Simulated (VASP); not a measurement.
Here is the system:

```yaml
crystal:
  lattice:
    - [-1.62993, 1.62993, 1.62993]
    - [1.62993, -1.62993, 1.62993]
    - [1.62993, 1.62993, -1.62993]
  atoms:
    - { symbol: Ta, position: [0.00000, 0.00000, 0.00000] }
```

Calculation: LDA (Ceperley-Alder, Perdew-Zunger), VASP's LDA PAW potentials (set 64) (plane waves; VASP). Run with 480 eV cut-off, 18×18×18 Γ-centred mesh, first-order Methfessel-Paxton smearing of 0.10 eV, potentials Ta_pv.

Each row applies one change to this cell, which was relaxed at other settings and keeps the small stress of the first row; at a fixed cut-off the stress holds a Pulay part, so it need not integrate to ΔE exactly. Stress is in GPa, positive when the cell is compressed.

```json
[
 {"change": "none", "ΔE (meV/atom)": "0.0", "σxx": "-0.56", "σyy": "-0.56", "σzz": "-0.56", "largest shear component, with its sign (GPa)": "0.00", "largest force (eV/Å)": "0.000"},
 {"change": "isotropic strain of +0.5 %", "ΔE (meV/atom)": "3.5", "σxx": "-3.80", "σyy": "-3.80", "σzz": "-3.80", "largest shear component, with its sign (GPa)": "0.00", "largest force (eV/Å)": "0.000"},
 {"change": "isotropic strain of -0.5 %", "ΔE (meV/atom)": "2.0", "σxx": "2.92", "σyy": "2.92", "σzz": "2.92", "largest shear component, with its sign (GPa)": "0.00", "largest force (eV/Å)": "0.000"},
 {"change": "isotropic strain of +1.0 %", "ΔE (meV/atom)": "12.1", "σxx": "-6.80", "σyy": "-6.80", "σzz": "-6.80", "largest shear component, with its sign (GPa)": "0.00", "largest force (eV/Å)": "0.000"},
 {"change": "isotropic strain of -1.0 %", "ΔE (meV/atom)": "9.8", "σxx": "6.58", "σyy": "6.58", "σzz": "6.58", "largest shear component, with its sign (GPa)": "0.00", "largest force (eV/Å)": "0.000"},
 {"change": "isotropic strain of +1.5 %", "ΔE (meV/atom)": "25.7", "σxx": "-9.57", "σyy": "-9.57", "σzz": "-9.57", "largest shear component, with its sign (GPa)": "0.00", "largest force (eV/Å)": "0.000"},
 {"change": "isotropic strain of -1.5 %", "ΔE (meV/atom)": "23.4", "σxx": "10.41", "σyy": "10.41", "σzz": "10.41", "largest shear component, with its sign (GPa)": "0.00", "largest force (eV/Å)": "0.000"},
 {"change": "isotropic strain of +2.0 %", "ΔE (meV/atom)": "43.8", "σxx": "-12.14", "σyy": "-12.14", "σzz": "-12.14", "largest shear component, with its sign (GPa)": "0.00", "largest force (eV/Å)": "0.000"},
 {"change": "isotropic strain of -2.0 %", "ΔE (meV/atom)": "43.0", "σxx": "14.42", "σyy": "14.42", "σzz": "14.42", "largest shear component, with its sign (GPa)": "0.00", "largest force (eV/Å)": "0.000"},
 {"change": "isotropic strain of +2.5 %", "ΔE (meV/atom)": "66.3", "σxx": "-14.55", "σyy": "-14.55", "σzz": "-14.55", "largest shear component, with its sign (GPa)": "0.00", "largest force (eV/Å)": "0.000"},
 {"change": "isotropic strain of -2.5 %", "ΔE (meV/atom)": "68.8", "σxx": "18.64", "σyy": "18.64", "σzz": "18.64", "largest shear component, with its sign (GPa)": "0.00", "largest force (eV/Å)": "0.000"},
 {"change": "isotropic strain of +3.0 %", "ΔE (meV/atom)": "93.0", "σxx": "-16.81", "σyy": "-16.81", "σzz": "-16.81", "largest shear component, with its sign (GPa)": "0.00", "largest force (eV/Å)": "0.000"},
 {"change": "isotropic strain of -3.0 %", "ΔE (meV/atom)": "100.8", "σxx": "23.11", "σyy": "23.11", "σzz": "23.11", "largest shear component, with its sign (GPa)": "0.00", "largest force (eV/Å)": "0.000"}
]
```

Failed runs are left out, and for metals the shear rows, which the mesh's noise covers.

The compound is Ta in the bcc structure.
